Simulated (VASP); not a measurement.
Consider the following.

```
CELL_PARAMETERS angstrom
      4.25842     0.00000     0.00000
     -2.12921     3.68790     0.00000
      0.00000     0.00000     7.30464
ATOMIC_POSITIONS crystal
  Sr 0.00000 0.00000 0.00000
  Zn 0.66667 0.33333 0.37106
  Zn 0.33333 0.66667 0.62894
  As 0.66667 0.33333 0.72940
  As 0.33333 0.66667 0.27060
```

These are PBE GGA, VASP's PBE PAW potentials (set 64) (plane waves; VASP) values and carry that method's errors. Settings: 400 eV cut-off, Gaussian smearing of 0.050 eV, potentials Sr_sv Zn As.

**Question.** Give the energies of bands 14 to 25 at the high-symmetry points, in eV from the valence-band maximum.

**Answer.** 
```
band      Γ      M      K      A      L      H
----  -----  -----  -----  -----  -----  -----
14    -7.04  -6.99  -6.98  -7.03  -6.96  -6.99
15    -6.93  -6.94  -6.83  -6.93  -6.93  -6.83
16    -6.93  -6.85  -6.83  -6.93  -6.86  -6.83
17    -5.00  -5.39  -4.91  -4.05  -5.19  -4.94
18    -1.28  -4.50  -4.91  -2.13  -4.99  -4.94
19    -1.28  -2.66  -4.00  -0.84  -2.62  -3.59
20    -0.11  -2.23  -2.15  -0.84  -2.46  -2.69
21     0.00  -2.11  -2.15  -0.69  -1.04  -1.86
22     0.00  -1.40  -2.02  -0.69  -1.03  -1.86
23     0.24   0.70   3.08   0.27   1.10   2.00
24     0.66   2.70   3.08   1.58   1.54   2.00
25     2.10   2.71   3.12   2.91   2.03   4.37
```

The gap is indirect, 0.24 eV, from the valence maximum at Γ to the conduction minimum at Γ-A at 0.22.

The structure comes from a computed database's SrZn2As2 entry (P-3m1); how it stands against other phases isn't given here. It was relaxed first.
